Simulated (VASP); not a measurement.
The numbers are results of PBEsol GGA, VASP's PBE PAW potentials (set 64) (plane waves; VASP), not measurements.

A VASP calculation is set up with these files.

### KPOINTS
```
Automatic mesh
0
Gamma
7 7 7
0 0 0
```

### INCAR
```
ISMEAR=0   ! Gaussian
SIGMA=0.01   ! width (eV)
CSHIFT=0.1
PREC=Accurate
LCHARG=F
ALGO=Normal   ! blocked Davidson
NBANDS=72
LASPH=T   ! aspherical one-centre terms
EDIFF=1E-7   ! SCF stop (eV)
ENCUT=520
NELM=100   ! most electronic steps
LWAVE=F
GGA=PS   ! PBEsol
LOPTICS=T
NEDOS=1001
LMAXMIX=4   ! l cut-off of mixed one-centre charges
SYSTEM=BaZrO3
LREAL=F   ! projection in real space or not
```

**POSCAR**
```
BaZrO3
1
    4.1900000000     0.0000000000     0.0000000000
    0.0000000000     4.1900000000     0.0000000000
    0.0000000000     0.0000000000     4.1900000000
Ba Zr O
1 1 3
Direct
  0.0000000000   0.0000000000   0.0000000000
  0.5000000000   0.5000000000   0.5000000000
  0.5000000000   0.0000000000   0.5000000000
  0.0000000000   0.5000000000   0.5000000000
  0.5000000000   0.5000000000   0.0000000000
```

POTCAR, in this order: Ba_sv Zr_sv O (PBE.64 set). Program: vasp_std.

What VASP printed:

**OSZICAR**
```
       N       E                     dE             d eps       ncg     rms          rms(c)
DAV:   1     0.296009206985E+03    0.29601E+03   -0.17865E+04  2880   0.544E+02
DAV:   2    -0.341454330874E+02   -0.33015E+03   -0.31045E+03  3328   0.190E+02
DAV:   3    -0.500504261772E+02   -0.15905E+02   -0.15463E+02  4248   0.345E+01
DAV:   4    -0.504971729521E+02   -0.44675E+00   -0.44594E+00  3552   0.387E+00
DAV:   5    -0.505011891292E+02   -0.40162E-02   -0.40160E-02  3328   0.356E-01    0.307E+01
DAV:   6    -0.439274895412E+02    0.65737E+01   -0.65469E+00  3328   0.140E+01    0.121E+01
DAV:   7    -0.436870773996E+02    0.24041E+00   -0.89549E-01  3400   0.318E+00    0.937E+00
DAV:   8    -0.436536827137E+02    0.33395E-01   -0.31221E-01  3408   0.248E+00    0.410E+00
DAV:   9    -0.436225777208E+02    0.31105E-01   -0.38804E-02  3280   0.928E-01    0.549E-01
DAV:  10    -0.436232577111E+02   -0.67999E-03   -0.39336E-03  3528   0.252E-01    0.208E-01
DAV:  11    -0.436232759304E+02   -0.18219E-04   -0.31329E-04  3352   0.695E-02    0.327E-02
DAV:  12    -0.436232962120E+02   -0.20282E-04   -0.22565E-05  3456   0.162E-02    0.209E-02
DAV:  13    -0.436232981636E+02   -0.19516E-05   -0.24374E-06  3480   0.539E-03    0.586E-03
DAV:  14    -0.436232981615E+02    0.21337E-08   -0.14754E-07  3384   0.151E-03
   1 F= -.43623298E+02 E0= -.43623298E+02  d E =-.317098E-16
 imaginary and real dielectric function
```

OUTCAR:
```
------------------------ aborting loop because EDIFF is reached ----------------------------------------
  FORCE on cell =-STRESS in cart. coord.  units (eV):
  Direction    XX          YY          ZZ          XY          YZ          ZX
  --------------------------------------------------------------------------------------
  Total        0.0277413      0.0277413      0.0277413      0.0000000     -0.0000000      0.0000000
  in kB        0.6042200      0.6042200      0.6042200      0.0000000     -0.0000000      0.0000000
  external PRESSURE =       0.6042200 kB  Pullay stress =       0.0000000 kB
  volume of cell :       73.56
      direct lattice vectors                 reciprocal lattice vectors
     4.190000000  0.000000000  0.000000000     0.238663484  0.000000000  0.000000000
     0.000000000  4.190000000  0.000000000     0.000000000  0.238663484  0.000000000
     0.000000000  0.000000000  4.190000000     0.000000000  0.000000000  0.238663484
 POSITION                                       TOTAL-FORCE (eV/Angst)
 -----------------------------------------------------------------------------------
      0.00000      0.00000      0.00000         0.000000      0.000000      0.000000
      2.09500      2.09500      2.09500         0.000000      0.000000      0.000000
      2.09500      0.00000      2.09500         0.000000      0.000000      0.000000
      0.00000      2.09500      2.09500         0.000000      0.000000      0.000000
      2.09500      2.09500      0.00000         0.000000      0.000000      0.000000
 -----------------------------------------------------------------------------------
    total drift:                                0.000000     -0.000000     -0.000000
  FREE ENERGIE OF THE ION-ELECTRON SYSTEM (eV)
  ---------------------------------------------------
  free  energy   TOTEN  =       -43.6232981615 eV

  energy  without entropy=      -43.6232981615  energy(sigma->0) =      -43.62329816

 plasma frequency squared (from intraband transitions) (eV^2)
  --------------------------------------------------------------------------------------
       0.000      -0.000      -0.000
      -0.000       0.000      -0.000
       0.000      -0.000       0.000

 plasma frequency squared (from interband transitions, int dw w eps(2)(w)) (eV^2)
  --------------------------------------------------------------------------------------
     592.432       0.000       0.000       0.000      -0.000      -0.000
       0.000      -0.000     592.432       0.000       0.000      -0.000
      -0.000       0.000       0.000       0.000     592.432       0.000
```
(Selected blocks of OUTCAR.)

The compound is BaZrO3 in the cubic perovskite structure. The cell was not relaxed at this level.
